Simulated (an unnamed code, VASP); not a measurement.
# Bi (bismuthene 3 layers, AB): VASP beside the unnamed code

Aim: how closely do two programs agree when they are given the same cell, functional and k mesh?

Calculated with the unnamed code; plane waves, with VASP 6.6.1 beside it; band structure at PBE.

## (1) The starting structure

The cell holds 6 atoms: 6 Bi. Cell: a = 4.438 Å, b = 4.438 Å, c = 29.220 Å, α = 90.0°, β = 90.0°, γ = 120.0°. Vacuum lies along c.

## (2) the unnamed code: band structure, PBE

The unnamed code runs on its default PAW (the set named soft_2) files.

With cell and atoms fixed, the geometry can't cause a difference; cores, projectors, grids and the points listed under the comparison can.

input.yaml reads:

```yaml
crystal:
  lattice:
    - [4.4375250886, 0.0, 0.0]
    - [-2.2187625443, 3.8430094566, 0.0]
    - [0.0, 0.0, 29.22]
  atoms:
    - { symbol: Bi, position: [0.6666666667, 0.3333333333, 0.3114180764] }
    - { symbol: Bi, position: [0.3333333333, 0.6666666667, 0.3692486924] }
    - { symbol: Bi, position: [0.0, 0.0, 0.4585147985] }
    - { symbol: Bi, position: [0.6666666667, 0.3333333333, 0.5163225374] }
    - { symbol: Bi, position: [0.6666666667, 0.3333333333, 0.6433459438] }
    - { symbol: Bi, position: [0.3333333333, 0.6666666667, 0.7011499515] }
hamiltonian:
  xc: pbe
  pseudopotentials: { kind: paw }
kpoints:
  mp_grid: { grid: [12, 12, 1] }
  band_path:
    path:
      - [0.0, 0.0, 0.0]
      - [0.03846, 0.0, 0.0]
      - [0.07692, 0.0, 0.0]
      - [0.15385, 0.0, 0.0]
      - [0.19231, 0.0, 0.0]
      - [0.26923, 0.0, 0.0]
      - [0.30769, 0.0, 0.0]
      - [0.34615, 0.0, 0.0]
      - [0.42308, 0.0, 0.0]
      - [0.46154, 0.0, 0.0]
      - [0.5, 0.0, 0.0]
      - [0.48718, 0.02564, 0.0]
      - [0.47436, 0.05128, 0.0]
      - [0.44872, 0.10256, 0.0]
      - [0.4359, 0.12821, 0.0]
      - [0.41026, 0.17949, 0.0]
      - [0.39744, 0.20513, 0.0]
      - [0.37179, 0.25641, 0.0]
      - [0.35897, 0.28205, 0.0]
      - [0.34615, 0.30769, 0.0]
      - [0.33333, 0.33333, 0.0]
      - [0.30769, 0.30769, 0.0]
      - [0.25641, 0.25641, 0.0]
      - [0.23077, 0.23077, 0.0]
      - [0.20513, 0.20513, 0.0]
      - [0.15385, 0.15385, 0.0]
      - [0.12821, 0.12821, 0.0]
      - [0.07692, 0.07692, 0.0]
      - [0.05128, 0.05128, 0.0]
      - [0.0, 0.0, 0.0]
    npoints: 1
scf:
  occupations: { method: fermi_dirac, width: 0.05 }
  n_extra_bands: 9
efield:
  axis: 3
  dipole_correction: true
  ramp_width: 0.04
output:
  forces: true
  eigenvalues: true
  write_density: true
  write_potential: true
  elf: true
  volumetric_format: npy
```

Run with:

```console
dft run input.yaml --threads 4 --pin off --max-ram 9216MiB --backend cpu --events-out ev --progress --plain --runs-dir out
```

Numbers of over 12 decimals in the logs are rounded to 6 here.

The log of the run:

```text
scf.n_extra_bands = 9 over 45 filled bands (N_el = 90.0): the run solves 54 bands
Engine: dft, aarch64-unknown-linux-gnu
Pseudopotentials: kind: paw
Pseudopotential: Bi, paw, valence charge 15, recommended cutoff 420 eV (normal), Bi.paw
Functional definition: PBE
  parameter kappa = 0.804
  parameter beta = 0.066725
  exchange = pbe_x(kappa = kappa, mu = beta*pi^2/3)
  correlation = pbe_c(beta = beta)
Crystal: 6 atoms, lattice volume = 498.302 Å³
Basis set: ecut = 420 eV, 9823 PW (Γ), exchange–correlation on 60×60×400 points (8 copies of the dense FFT grid, shifted against one another)
Bands: 54, of which v1, the nominal top of the filled ones, is band 45 counted from 1 (44 counted from 0)
Symmetry: 6 space group operations
Space group: P3m1 (ITA 156), of the structure as read, at distance tolerance 7.9e-5 Å
k-points: 19 of 144 (time reversal used)
Non-local potential: Bi, projectors of the file, l = 0: 2, l = 1: 2, l = 2: 2, l = 3: 2
PAW form: soft (Blöchl's): semilocal exchange-correlation on the pseudo side does not see the compensation charge
PAW one-centre angular grid: Bi, 590 points (default); XC on 64 Gauss nodes
Initial density: superposition of atomic densities (neutral atoms: chi_scale 0, normalization atom), corrected by the library's trained network
Initial wavefunctions: pseudopotential atomic-orbital guess
Functional: x = pbe(κ = 0.804, μ = 0.219515), c = pbe(β = 0.066725)
SCF iter   1: F=—  HF=-74378.848651 eV  |F-HF|=—  |Δ(HF+E_count)|=         —  Δρ=1.18e-3  dr2=8.18e-2  ethr=1.77e-3  p=-0.001 e·Å  D=-5.09e-4 V/Å  ΔV_dip=0.01 eV  dr2_dipole=1.45e-4  V_vac-E_F(+/−)=4.03/4.02 eV  ⟨swp⟩=9.9  Hψ=4510  notcnv=0  defer=1
efield: sawtooth ramp at fractional position 0.9863 (placed from the atoms, in the widest stretch of the axis that holds none; the zero of the levels goes with the place), width 0.0400; the density the first Hamiltonian is built on has a dipole p = -0.001 e·Å; the dipole correction subtracts the counter field D = -5.09e-4 V/Å, which shifts the + side's vacuum level by +0.01 eV against the − side's; the planar-averaged density in the ramp window peaks in size at 1.0e-5 e/Å³
preconditioner: auto → LDOS  [metal: Δε(μ)=0.069 eV  Ē_g=7.621 eV  σ=0.050 eV  W_gap=0.33  n_scr=84 (ndim 8)  ℏωp=9.1 eV  f_vac=0.498  D(μ)=1.03/eV (n_scr^D=4)  β→1.0]
SCF iter   2: F=—  HF=-74378.863541 eV  |F-HF|=—  |Δ(HF+E_count)|=   1.49e-2  Δρ=1.78e-3  dr2=2.18e-1  ethr=9.09e-5  p=-0.002 e·Å  D=-8.23e-4 V/Å  ΔV_dip=0.02 eV  dr2_dipole=2.95e-3  V_vac-E_F(+/−)=3.72/3.70 eV  ⟨swp⟩=3.0  Hψ=2284  notcnv=0  defer=35
SCF iter   3: F=—  HF=-74378.847490 eV  |F-HF|=—  |Δ(HF+E_count)|=   1.61e-2  Δρ=6.92e-4  dr2=2.69e-2  ethr=9.09e-5  p=-0.001 e·Å  D=-4.97e-4 V/Å  ΔV_dip=0.01 eV  dr2_dipole=1.13e-3  V_vac-E_F(+/−)=3.86/3.84 eV  ⟨swp⟩=3.6  Hψ=1993  notcnv=0  defer=35
SCF iter   4: F=—  HF=-74378.844774 eV  |F-HF|=—  |Δ(HF+E_count)|=   2.72e-3  Δρ=1.84e-4  dr2=1.31e-3  ethr=2.99e-5  p=0.003 e·Å  D=1.05e-3 V/Å  ΔV_dip=-0.03 eV  dr2_dipole=7.26e-5  V_vac-E_F(+/−)=3.80/3.83 eV  ⟨swp⟩=2.0  Hψ=1174  notcnv=0  defer=35
SCF iter   5: F=—  HF=-74378.844642 eV  |F-HF|=—  |Δ(HF+E_count)|=   1.32e-4  Δρ=7.44e-5  dr2=2.02e-4  ethr=1.46e-6  p=0.001 e·Å  D=4.79e-4 V/Å  ΔV_dip=-0.01 eV  dr2_dipole=2.16e-5  V_vac-E_F(+/−)=3.81/3.82 eV  ⟨swp⟩=2.0  Hψ=1150  notcnv=0  defer=35
SCF iter   6: F=—  HF=-74378.844620 eV  |F-HF|=—  |Δ(HF+E_count)|=   2.27e-5  Δρ=2.01e-5  dr2=8.80e-6  ethr=2.24e-7  p=0.002 e·Å  D=7.18e-4 V/Å  ΔV_dip=-0.02 eV  dr2_dipole=5.25e-6  V_vac-E_F(+/−)=3.80/3.82 eV  ⟨swp⟩=2.0  Hψ=1111  notcnv=0  defer=35
SCF iter   7: F=—  HF=-74378.844768 eV  |F-HF|=—  |Δ(HF+E_count)|=   1.49e-4  Δρ=6.57e-6  dr2=7.47e-7  ethr=9.78e-9  p=0.002 e·Å  D=8.35e-4 V/Å  ΔV_dip=-0.02 eV  dr2_dipole=1.27e-9  V_vac-E_F(+/−)=3.80/3.82 eV  ⟨swp⟩=2.0  Hψ=1268  notcnv=0  defer=35
SCF iter   8: F=-74378.844769 eV  HF=-74378.844769 eV  |F-HF|=4.85e-8  |Δ(HF+E_count)|=   2.08e-7  Δρ=2.44e-6  dr2=4.78e-8  ethr=1.11e-10  p=0.002 e·Å  D=8.49e-4 V/Å  ΔV_dip=-0.02 eV  dr2_dipole=2.33e-8  V_vac-E_F(+/−)=3.80/3.82 eV  ⟨swp⟩=17.3  Hψ=9218  notcnv=0
SCF 1 converged in 8 iterations: F = -74378.844769 eV  dr2 = 4.78e-8
  greatest PAW one-centre occupation: 0.987 electrons in one spin orbital (limit 2), on the Bi atom at site 2 (counted from 0), in its partial waves of l = 2
NSCF: frozen V_eff on 30 k-points
efield: sawtooth ramp at fractional position 0.9863 (kept from the solve that this one continues, or follows in the run), width 0.0400; the density the first Hamiltonian is built on has a dipole p = 0.002 e·Å; the dipole correction subtracts the counter field D = 8.49e-4 V/Å, which shifts the + side's vacuum level by -0.02 eV against the − side's; the planar-averaged density in the ramp window peaks in size at 5.0e-7 e/Å³
WARN: The input density's exchange-correlation potential varies sharply where the density is thin. Do not read a vacuum level from v_tot or v_xc, or from such a field of the output density. On a cell that repeats whose density bears no net charge and no dipole along the vacuum's axis use v_es (v_loc + v_h of the components); under efield.dipole_correction with no amplitude use v_es + v_field, which holds any external [...]
SCF converged after 8 iterations
Free energy (F): -74378.844769 eV
Harris-Foulkes:  -74378.844769 eV  (|F-HF|=4.85e-8)
Internal energy: -74378.836774 eV  (E = F + TS)
E sigma→0 (E₀):  -74378.840771 eV
Entropy (-TS):   -0.007994 eV (-1.332 meV/atom)
Fermi energy:    2.029147 eV
Dipole field:    D = 0.000979 V/Å  (p = 0.002695 e·Å, saw-weighted, corrected)
Work function:   Φ+ = 3.7975 eV   Φ− = 3.8261 eV
Levels:          The Fermi level and band energies are counted from a zero that moves with the ramp; work functions are not
--- Per-component energies (eV) ---
  E_band       = -1355.650343
  E_kinetic    = 1811.921176
  E_local      = -66496.718075  (includes V_loc(G=0)·N_el)
  E_nonlocal   = 3355.596121
  E_hartree    = 31275.423174
  E_xc         = -904.109086
  E_vxc        = -860.616598  (∫ρ·V_xc dr)
  E_paw        = -63979.394497  (= ΣΔE_a)
  E_vpaw       = -1716.688730  (= ΣTr[D̂ρ^β])
  E_aug_tail   = -0.002621  (compensation charges beyond the density's cutoff)
  E_efield     = 0.000001  (sawtooth field / dipole correction)
  E_vefield    = 0.016176  (∫n·V_field dr)
  E_ewald      = 20558.447033
  E_smearing   = -0.007994  (= −TS)
  E_closure    = -0.000000  (closes the sum)
  Σ components = -74378.844769   (vs F -74378.844769, Δ=0.00e0)
--- Forces (eV/Å), atoms counted from 1 ---
  atom   1  Bi     0.00000000    -0.00000000     0.03933058
  atom   2  Bi     0.00000000     0.00000000    -0.06509005
  atom   3  Bi     0.00000000    -0.00000000     0.03867710
  atom   4  Bi     0.00000000     0.00000000    -0.05355006
  atom   5  Bi     0.00000000     0.00000000     0.06596195
  atom   6  Bi     0.00000000     0.00000000    -0.02534538
  max |Σ_I F_I| component: 1.59e-5 eV/Å
--- Band table (eV; the first three rows and the last of 19) ---
  k-point 0: bands = [... 41 lower, 1.3770, 1.4856, 1.4856, 1.5832, 1.7071, 2.8525, 3.4923, 3.4923, ... 5 higher]
  k-point 1: bands = [... 41 lower, 1.2490, 1.3334, 1.3916, 1.9893, 2.3729, 2.8556, 3.2869, 3.6044, ... 5 higher]
  k-point 2: bands = [... 41 lower, 0.9436, 1.1381, 1.1609, 1.6481, 2.5482, 2.8648, 3.4796, 3.7970, ... 5 higher]
  k-point 18: bands = [... 41 lower, -0.3563, -0.2472, -0.1741, 0.3875, 2.8245, 2.9728, 3.3005, 3.6596, ... 5 higher]
```

Run time: 22 s. Hardware: 4 threads of Arm Neoverse V2, shared host; peak memory 1.3 GiB.

The column dr2 measures how far the density is from self-consistency, as an energy; F and HF (Harris–Foulkes) agree once it is small.

[end of part 1 of 2]

[Lines on the potential files, build, host, timing and source positions are cut from VASP's logs without a mark.]

[Logs are printed without paths, hosts, clocks, repeated set-up lines and the standing remarks that a program may print on its own settings, such as how far it seeks lower states.]

[Hosts, paths, dates, database ids (printed as entryN), source tags and the programs' standing remarks are cut or masked in the printed files.]
